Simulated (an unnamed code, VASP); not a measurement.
# CoCl3 in two plane-wave programs

Wanted: the spread between two codes on one cell, functional and k mesh. Of the first pair: The structure shown is the start of the unnamed-code relaxation below; VASP solves that cell, so the two are compared at the walk's first step.

Calculated with the unnamed code; plane waves, with VASP 6.6.1 beside it; PBEsol.

### Step 1. The structure

The cell holds 8 atoms: 2 Co and 6 Cl. Cell: a = 6.138 Å, b = 6.138 Å, c = 29.299 Å, α = 90.0°, β = 90.0°, γ = 120.0°. Vacuum lies along c. The height across the vacuum is the one that the program set for its solve, not the one typed.

### Step 2. The unnamed code: relaxation, PBEsol

The unnamed code runs on its default PAW (the set named soft_2) files.

The two programs are compared at the cell with which this relaxation starts, whose forces are those of its first step.

input.yaml

```yaml
crystal:
  lattice:
    - [6.1375, 0.0, 0.0]
    - [-3.06875, 5.3152309157, 0.0]
    - [0.0, 0.0, 18.7496]
  atoms:
    - { symbol: Co, position: [0.3333333333, 0.6666666667, 0.5] }
    - { symbol: Co, position: [0.6666666667, 0.3333333333, 0.5] }
    - { symbol: Cl, position: [0.36, 0.0, 0.5733242309] }
    - { symbol: Cl, position: [0.0, 0.36, 0.5733242309] }
    - { symbol: Cl, position: [0.64, 0.64, 0.5733242309] }
    - { symbol: Cl, position: [0.64, 0.0, 0.4266757691] }
    - { symbol: Cl, position: [0.0, 0.64, 0.4266757691] }
    - { symbol: Cl, position: [0.36, 0.36, 0.4266757691] }
  periodic: [true, true, false]
kpoints:
  mp_grid: { grid: [6, 6, 1] }
hamiltonian:
  xc: pbesol
scf:
  occupations: { method: fermi_dirac, width: 0.02 }
relax:
  f_tol: 0.01
  max_steps: 80
  cell: {}
```

On the command line:

```
> dft run input.yaml --threads 8 --pin off --max-ram 14745MiB --backend cpu --events-out ev --progress --plain --runs-dir out
```

Numbers of over 12 decimals in the logs are rounded to 6 here.

The log of the run:

```text
Warning: crystal.periodic: the lattice vector that does not repeat stood 0.000° off the slab's normal, 18.750 Å along it as the deck builds it. The run solves the slab on a vector along the normal, 29.299 Å long, with every atom where it was (on the deck's vector they left 16.00 Å outside them, and the widest stretch free of ions among them is 1.37 Å). A fractional position that the run reports is one of the run's ce [...]
crystal.periodic: the lattice vector that does not repeat stood 0.000° off the slab's normal, 18.750 Å along it as the deck builds it. The run solves the slab on a vector along the normal, 29.299 Å long, with every atom where it was (on the deck's vector they left 16.00 Å outside them, and the widest stretch free of ions among them is 1.37 Å). A fractional position that the run reports is one of the run's cell, which [...]
Engine: dft, aarch64-unknown-linux-gnu
Pseudopotentials: kind: paw
Pseudopotential: Co, paw, valence charge 17, recommended cutoff 420 eV (normal), Co.paw
Pseudopotential: Cl, paw, valence charge 7, recommended cutoff 420 eV (normal), Cl.paw
Functional definition: PBEsol
  exchange = pbesol_x
  correlation = pbesol_c
Crystal: 8 atoms, lattice volume = 955.805 Å³
Basis set: ecut = 420 eV, 18655 PW (Γ), exchange–correlation on 90×90×400 points (8 copies of the dense FFT grid, shifted against one another)
Bands: 46, of which v1, the nominal top of the filled ones, is band 38 counted from 1 (37 counted from 0)
Symmetry: 12 space group operations
Space group: P-31m (ITA 162), of the structure as read, at distance tolerance 9.9e-5 Å
k-points: 7 of 36
Non-local potential: Co, projectors of the file, l = 0: 3, l = 1: 2, l = 2: 3, l = 3: 1
Non-local potential: Cl, projectors of the file, l = 0: 2, l = 1: 2, l = 2: 2
PAW form: soft (Blöchl's): semilocal exchange-correlation on the pseudo side does not see the compensation charge
PAW frozen core: Co, regenerated for the run's functional, and the local potential with it (the file was generated under x = pbe(κ = 0.804, μ = 0.219515), c = pbe(β = 0.066725))
PAW frozen core: Cl, regenerated for the run's functional, and the local potential with it (the file was generated under x = pbe(κ = 0.804, μ = 0.219515), c = pbe(β = 0.066725))
PAW one-centre angular grid: Co, 590 points (default); XC on 64 Gauss nodes
[...]
iter 1 solved again at ethr=2.72e-5 eV; its pass at ethr=3.10e-3 eV (dr2=2.07e-2 eV) is discarded
SCF iter   1: F=—  HF=-16556.031383 eV  |F-HF|=—  |Δ(HF+E_count)|=         —  Δρ=2.14e-3  dr2=2.00e-2  ethr=2.72e-5  ⟨swp⟩=4.3  Hψ=1986  notcnv=0
preconditioner: auto → Resta (q_TF=auto, 1.834 Å⁻¹)  ε∞=2.2  [insulator: Δε(μ)=1.151 eV  Ē_g=9.334 eV  σ=0.020 eV  W_gap=1.00  n_scr=94 (ndim 8)  ℏωp=10.0 eV  f_vac=0.790  D(μ)=0.00/eV (n_scr^D=0)  ε∞_Penn≈2.2  vacuum switching on, ρ_ref=6.3e-3 e/Å³]
SCF iter   2: F=—  HF=-16556.035887 eV  |F-HF|=—  |Δ(HF+E_count)|=   4.50e-3  Δρ=3.42e-3  dr2=7.42e-2  ethr=2.64e-5  ⟨swp⟩=3.6  Hψ=585  notcnv=0  recentre
SCF iter   3: F=—  HF=-16556.029737 eV  |F-HF|=—  |Δ(HF+E_count)|=   6.15e-3  Δρ=1.50e-3  dr2=1.16e-2  ethr=2.64e-5  ⟨swp⟩=3.3  Hψ=581  notcnv=0  defer=4
SCF iter   4: F=—  HF=-16556.028524 eV  |F-HF|=—  |Δ(HF+E_count)|=   1.21e-3  Δρ=6.29e-4  dr2=9.90e-4  ethr=1.52e-5  ⟨swp⟩=2.1  Hψ=507  notcnv=0  defer=7
SCF iter   5: F=—  HF=-16556.028411 eV  |F-HF|=—  |Δ(HF+E_count)|=   1.13e-4  Δρ=9.00e-5  dr2=4.29e-5  ethr=1.30e-6  ⟨swp⟩=3.1  Hψ=669  notcnv=0  defer=7
SCF iter   6: F=—  HF=-16556.028299 eV  |F-HF|=—  |Δ(HF+E_count)|=   1.12e-4  Δρ=2.60e-5  dr2=3.53e-6  ethr=5.64e-8  ⟨swp⟩=3.0  Hψ=569  notcnv=0  defer=7
SCF iter   7: F=-16556.028300 eV  HF=-16556.028300 eV  |F-HF|=7.26e-8  |Δ(HF+E_count)|=   7.06e-7  Δρ=7.91e-6  dr2=4.72e-7  ethr=1.05e-9  ⟨swp⟩=6.1  Hψ=1516  notcnv=0
SCF 4 converged in 7 iterations: F = -16556.028300 eV  dr2 = 4.72e-7
relax step   4: F+E_penalty+E_count = -16556.02829972 eV  Δ(F+E_penalty+E_count) = -5.321e-2 eV  max|allowed force component| = 3.844e-2 eV/Å  Δτ_max = 0.0440 Å  P = -0.102 N/m  Ω = 823.600 Å³  energy of the carried Pulay correction = +3.756e-3 eV  fix = [c, alpha, beta]  reactions: c -0.000 N/m  (7 SCF iters, dr2 threshold 8.00e-7 eV, accepted)
[...]
relax step   5: F+E_penalty+E_count = -16556.02908501 eV  Δ(F+E_penalty+E_count) = -7.853e-4 eV  max|allowed force component| = 3.745e-3 eV/Å  Δτ_max = 0.0072 Å  P = +0.001 N/m  Ω = 821.782 Å³  energy of the carried Pulay correction = +3.811e-3 eV  fix = [c, alpha, beta]  reactions: c +0.000 N/m  (7 SCF iters, dr2 threshold 9.24e-8 eV, accepted)
[...]
relax step   6: F+E_penalty+E_count = -16556.02621942 eV  Δ(F+E_penalty+E_count) = +2.866e-3 eV  max|allowed force component| = 3.782e-3 eV/Å  Δτ_max = 0.0000 Å  P = -0.003 N/m  Ω = 821.782 Å³  fix = [c, alpha, beta]  reactions: c -0.000 N/m  stress off target by 3.20e-3 N/m on what of the cell is left free  SCF on the basis re-selected at this cell (its energy is not comparable with the rows above)  (8 SCF iters)
basis re-selected at this cell: Δ(F+E_penalty+E_count) = +2.866e-3 eV, ΔP = -0.005 N/m vs the last step (what re-selecting the basis moved, of the pressure what is left beyond the Pulay correction that the steps carried, after the strain that the cell walked since its last selection, with what the two solves' SCF thresholds leave and, on support functions, any second-order correction that the steps lacked; it is no measure of the basis error at this ecutwfc). The dense FFT grid was sized anew with the basis: this SCF ran on 40×40×200 points, the steps before it on 45×45×200, so part of this shift can come from that change (see relax.cell in the input reference). [rest of the remark cut]
SCF converged after 8 iterations
Free energy (F): -16556.026219 eV
Harris-Foulkes:  -16556.026219 eV  (|F-HF|=9.46e-11)
Internal energy: -16556.026219 eV  (E = F + TS)
E sigma→0 (E₀):  -16556.026219 eV
Fermi energy:    -5.843219 eV
--- Per-component energies (eV) ---
  E_band       = -1872.874802
  E_kinetic    = 1869.235497
  E_local      = -124444.023515  (includes V_loc(G=0)·N_el)
  E_nonlocal   = 1087.181136
  E_hartree    = 60849.433949
  E_xc         = -948.162056
  E_vxc        = -1133.136285  (∫ρ·V_xc dr)
  E_paw        = -6812.519677  (= ΣΔE_a)
  E_vpaw       = -951.000203  (= ΣTr[D̂ρ^β])
  E_aug_tail   = 0.000726  (compensation charges beyond the density's cutoff)
  E_ewald      = 51841.980289
  E_core_change = 0.847431  (= ΣΔE_core)
  E_smearing   = -0.000000  (= −TS)
  E_closure    = 0.000000  (closes the sum)
  Σ components = -16556.026219   (vs F -16556.026219, Δ=0.00e0)
--- Forces (eV/Å), atoms counted from 1 ---
  atom   1  Co     0.00000000     0.00000000     0.00000000
  atom   2  Co    -0.00000000    -0.00000000     0.00000000
  atom   3  Cl     0.00378224     0.00000000    -0.00071368
  atom   4  Cl    -0.00189112     0.00327551    -0.00071368
  atom   5  Cl    -0.00189112    -0.00327551    -0.00071368
  atom   6  Cl    -0.00378224    -0.00000000     0.00071368
  atom   7  Cl     0.00189112    -0.00327551     0.00071368
  atom   8  Cl     0.00189112     0.00327551     0.00071368
  max |Σ_I F_I| component: 4.77e-18 eV/Å
--- 2D stress c σ (N/m, compression-positive) ---
       -0.003203      -0.000000       0.000000
        0.000000      -0.003203       0.000000
        0.000000       0.000000      -0.000000
  P = ½ c Tr σ = -0.0032 N/m
--- Relaxed structure (5 steps of the walk, 5 accepted, 1 SCFs on fresh bases) ---
  F+E_penalty+E_count = -16556.02621942 eV   max|allowed force component| = 3.782e-3 eV/Å   (the final SCF, on the basis selected at the relaxed cell)
  cell:  # Å, volume = 821.7818 Å³
    - [5.690954, 0.0, 0]
    - [-2.845477, 4.928511, 0]
    - [0, 0, 29.299200]
  atoms:
    - { symbol: Co, position: [0.333333, 0.666667, 0.319968] }
    - { symbol: Co, position: [0.666667, 0.333333, 0.319968] }
    - { symbol: Cl, position: [0.357242, 0, 0.362416] }
    - { symbol: Cl, position: [5.551115123125783e-17, 0.357242, 0.362416] }
    - { symbol: Cl, position: [0.642758, 0.642758, 0.362416] }
    - { symbol: Cl, position: [0.642758, 0, 0.277519] }
    - { symbol: Cl, position: [0, 0.642758, 0.277519] }
    - { symbol: Cl, position: [0.357242, 0.357242, 0.277519] }
```

The job ended after 15 s (8 threads of Arm Neoverse V2, shared host; peak memory 1.9 GiB).

Reading the cycles: dr2 is the Hartree energy of the density residual (eV), the measure of convergence; HF is the Harris–Foulkes estimate of the energy, which meets the free energy F at convergence.

### Step 3. VASP: single point, PBEsol, start cell, pair 1

The same cell, functional, mesh and smearing now go to VASP, with its own data sets.

Lines of VASP's logs that name or quote its potential files are left out.

INCAR

```
SYSTEM = CoCl3
PREC = Accurate
ENCUT = 520
EDIFF = 1E-06
NELM = 120
ISMEAR = -1
SIGMA = 0.02
LREAL = .FALSE.
ALGO = Normal
GGA = PS
NBANDS = 38
LASPH = .TRUE.
LORBIT = 11
LWAVE = .FALSE.
LCHARG = .FALSE.
ISIF = 2
LDIPOL = .TRUE.
IDIPOL = 3
DIPOL = 0.5 0.5 0.32
LVHAR = .TRUE.
GGA_COMPAT = .FALSE.
EFERMI = MIDGAP
NELMDL = -8
KPAR = 2
```

POSCAR

```
CoCl3
1.0
    6.1375000000      0.0000000000      0.0000000000
   -3.0687500000      5.3152310000      0.0000000000
    0.0000000000      0.0000000000     29.2992000000
Co Cl
2 6
Direct
    0.3333333020      0.6666666040      0.3199677807
    0.6666666980      0.3333333960      0.3199677807
    0.3600000000      0.0000000000      0.3668905636
    0.9999999849      0.3599999699      0.3668905636
    0.6400000151      0.6400000301      0.3668905636
    0.6400000000      0.0000000000      0.2730449978
    0.0000000151      0.6400000301      0.2730449978
    0.3599999849      0.3599999699      0.2730449978
```

KPOINTS

```
Automatic mesh
0
Gamma
6 6 1
0 0 0
```

Potentials, in the order of the species: Co and Cl (PBE family, release 64).

On the command line:

```
> mpirun -np 2 vasp_std
```

The log of the run:

```text
[banner, memory and clock lines left out]
running    2 mpi-ranks, on    1 nodes
 distrk:  each k-point on    1 cores,    2 groups
 distr:  one band on    1 cores,    1 groups

 POSCAR found type information on POSCAR CoCl
 POSCAR found :  2 types and       8 ions
|                                                                             |
|               ----> ADVICE to this user running VASP <----                  |
|                                                                             |
|     You enforced a specific xc type in the INCAR file but a different       |
|     [... a line on the potential file left out ...]
|     I HOPE YOU KNOW WHAT YOU ARE DOING!                                     |
|                                                                             |

 LDA part: xc-table for (Slater+PW92), standard interpolation
 POSCAR, INCAR and KPOINTS ok, starting setup
 FFT: planning ... GRIDC
 FFT: planning ... GRID_SOFT
 FFT: planning ... GRID
 WAVECAR not read
 entering main loop
       N       E                     dE             d eps       ncg     rms          rms(c)
DAV:   1     0.550682729342E+03    0.55068E+03   -0.18411E+04   532   0.111E+03
DAV:   2     0.101145983872E+03   -0.44954E+03   -0.42976E+03   768   0.258E+02
DAV:   3    -0.310657870348E+02   -0.13221E+03   -0.12945E+03   660   0.132E+02
DAV:   4    -0.373090304781E+02   -0.62432E+01   -0.62127E+01   598   0.402E+01
DAV:   5    -0.375298569844E+02   -0.22083E+00   -0.22072E+00   802   0.843E+00
DAV:   6    -0.375324690920E+02   -0.26121E-02   -0.26116E-02   666   0.839E-01
DAV:   7    -0.375326212313E+02   -0.15214E-03   -0.15213E-03   818   0.219E-01
DAV:   8    -0.375326226048E+02   -0.13734E-05   -0.13691E-05   674   0.170E-02    0.207E+01
DAV:   9    -0.518471795753E+02   -0.14315E+02   -0.88426E+01   740   0.110E+02    0.468E+01
DAV:  10    -0.317159350145E+02    0.20131E+02   -0.20255E+01   672   0.726E+01    0.108E+01
DAV:  11    -0.310128312048E+02    0.70310E+00   -0.89714E+00   802   0.475E+01    0.595E+00
DAV:  12    -0.310461383811E+02   -0.33307E-01   -0.25682E+00   778   0.217E+01    0.446E+00
DAV:  13    -0.309186791873E+02    0.12746E+00   -0.26628E-01   812   0.765E+00    0.244E+00
DAV:  14    -0.309080724825E+02    0.10607E-01   -0.19235E-02   610   0.686E-01    0.189E+00
[...]
DAV:  23    -0.308829022312E+02   -0.76297E-04   -0.69741E-06   584   0.157E-02    0.163E-02
DAV:  24    -0.308829180260E+02   -0.15795E-04   -0.22821E-06   390   0.744E-03    0.699E-03
DAV:  25    -0.308829299279E+02   -0.11902E-04   -0.56436E-07   374   0.433E-03    0.455E-03
DAV:  26    -0.308829444424E+02   -0.14515E-04   -0.79500E-07   380   0.780E-03    0.289E-03
DAV:  27    -0.308829517427E+02   -0.73002E-05   -0.39221E-07   374   0.606E-03    0.325E-03
DAV:  28    -0.308829536395E+02   -0.18968E-05   -0.81578E-08   392   0.308E-03    0.201E-03
DAV:  29    -0.308829571311E+02   -0.34916E-05   -0.16215E-07   368   0.282E-03    0.688E-04
DAV:  30    -0.308829576639E+02   -0.53282E-06   -0.48580E-09   386   0.106E-03
   1 F= -.30882958E+02 E0= -.30882958E+02  d E =-.683104E-08
```

Hardware: 2 MPI ranks of Intel Xeon 6975P-C (Granite Rapids), shared host.

From OUTCAR (step 3):

```text
ion  position               nearest neighbor table
   1  0.333  0.667  0.320-   8 2.40   4 2.40   7 2.40   5 2.40   6 2.40   3 2.40
   2  0.667  0.333  0.320-   5 2.40   7 2.40   4 2.40   8 2.40   6 2.40   3 2.40
   3  0.360  0.000  0.367-   1 2.40   2 2.40
   4  1.000  0.360  0.367-   1 2.40   2 2.40
   5  0.640  0.640  0.367-   2 2.40   1 2.40
   6  0.640  0.000  0.273-   1 2.40   2 2.40
   7  0.000  0.640  0.273-   2 2.40   1 2.40
   8  0.360  0.360  0.273-   1 2.40   2 2.40

  LATTYP: Found a hexagonal cell.
 ALAT       =     6.1375000000
 C/A-ratio  =     4.7738004073

 Subroutine GETGRP returns: Found 12 space group operations
 (whereof  6 operations were pure point group operations)

The static configuration has the point symmetry C_3v.
 The point group associated with its full space group is D_3d.

 Found      7 irreducible k-points:

   k-points           NKPTS =      7   k-points in BZ     NKDIM =      7   number of bands    NBANDS=     38

   dimension x,y,z NGX =    48 NGY =   48 NGZ =  224
   dimension x,y,z NGXF=    96 NGYF=   96 NGZF=  448

   ENCUT  =  520.0 eV  38.22 Ry    6.18 a.u.  11.41 11.41 54.48*2*pi/ulx,y,z

   NELECT =      60.0000    total number of electrons

 k-points in reciprocal lattice and weights: Automatic mesh
   0.00000000  0.00000000  0.00000000       0.028
   0.16666667 -0.00000000  0.00000000       0.167
   0.33333333 -0.00000000  0.00000000       0.167
   0.50000000  0.00000000  0.00000000       0.083
   0.16666667  0.16666667  0.00000000       0.167
   0.33333333  0.16666667  0.00000000       0.333
   0.33333333  0.33333333  0.00000000       0.056

 dipolmoment           0.000000      0.000000      0.000007 electrons x Angstroem

 average (electrostatic) potential at core
       1 -93.2108       2 -93.2108       3-100.3323       4-100.3323       5-100.3323
       6-100.3324       7-100.3324       8-100.3324

 E-fermi :  -4.9764

 k-point     1 :       0.0000    0.0000    0.0000
  band No.  band energies     occupation
    ...
     26      -5.6854      2.00000
     27      -5.6854      2.00000
     28      -5.6093      2.00000
     29      -5.4731      2.00000
     30      -5.4731      2.00000
     31      -4.5830      0.00000
     32      -4.5830      0.00000
     33      -4.3203      0.00000
     34      -4.3203      0.00000
     35       0.3026      0.00000
    ...

 k-point     2 :       0.1667   -0.0000    0.0000
  band No.  band energies     occupation
    ...
     26      -5.6851      2.00000
     27      -5.6558      2.00000
     28      -5.5677      2.00000
     29      -5.4664      2.00000
     30      -5.4318      2.00000
     31      -4.5782      0.00000
     32      -4.5692      0.00000
     33      -4.4161      0.00000
     34      -4.3433      0.00000
     35       0.5712      0.00000
    ...

 k-point     3 :       0.3333   -0.0000    0.0000
  band No.  band energies     occupation
    ...
     26      -5.6994      2.00000
     27      -5.6723      2.00000
     28      -5.5209      2.00000
     29      -5.4659      2.00000
     30      -5.3534      2.00000
     31      -4.5700      0.00000
     32      -4.5627      0.00000
     33      -4.4889      0.00000
     34      -4.4058      0.00000
     35       1.1855      0.00000
    ...

  Total      -13.1160510    -13.1160514    -12.5221638      0.0000000      0.0000000      0.0000000
  in kB      -21.9859009    -21.9859016    -20.9903921      0.0000000      0.0000000      0.0000000
  external PRESSURE =     -21.6540649 kB  Pullay stress =       0.0000000 kB

  energy-cutoff  :      520.00
  volume of cell :      955.81
      direct lattice vectors                 reciprocal lattice vectors
     6.137500000  0.000000000  0.000000000     0.162932790  0.094069289  0.000000000
    -3.068750000  5.315231000  0.000000000     0.000000000  0.188138578  0.000000000
     0.000000000  0.000000000 29.299200000     0.000000000  0.000000000  0.034130625

 POSITION                                       TOTAL-FORCE (eV/Angst)
 -----------------------------------------------------------------------------------
      0.00000      3.54349      9.37480         0.000000      0.000000      0.000000
      3.06875      1.77174      9.37480         0.000000     -0.000000      0.000000
      2.20950      0.00000     10.74960         0.816764      0.000000     -1.510794
      5.03275      1.91348     10.74960        -0.408382      0.707338     -1.510794
      1.96400      3.40175     10.74960        -0.408382     -0.707338     -1.510794
      3.92800      0.00000      8.00000        -0.816764      0.000000      1.510794
     -1.96400      3.40175      8.00000         0.408382     -0.707338      1.510794
      1.10475      1.91348      8.00000         0.408382      0.707338      1.510794
 -----------------------------------------------------------------------------------
    total drift:                               -0.000000     -0.000000      0.000268

  FREE ENERGIE OF THE ION-ELECTRON SYSTEM (eV)
  ---------------------------------------------------
  free  energy   TOTEN  =       -30.8829576639 eV

  energy  without entropy=      -30.8829576571  energy(sigma->0) =      -30.88295766

 vacuum level on the upper side and lower side of the slab         1.561         1.561

 total charge
# of ion       s       p       d       tot
------------------------------------------
    1        0.306   0.355   7.159   7.820
    2        0.306   0.355   7.159   7.820
    3        1.598   3.390   0.000   4.987
    4        1.598   3.390   0.000   4.987
    5        1.598   3.390   0.000   4.987
    6        1.598   3.390   0.000   4.987
    7        1.598   3.390   0.000   4.987
    8        1.598   3.390   0.000   4.987
--------------------------------------------------
tot         10.200  21.046  14.319  45.565

[... 3 further parts left out ...]
```

(Part 1 of 2 ends here.)

[Lines on the potential files, build, host, timing and source positions are cut from VASP's logs without a mark.]

[Logs are printed without paths, hosts, clocks, repeated set-up lines and the standing remarks that a program may print on its own settings, such as how far it seeks lower states.]

[Hosts, paths, dates, database ids (printed as entryN), source tags and the programs' standing remarks are cut or masked in the printed files.]

[VASP runs that did not converge can be left out without a line of their own.]
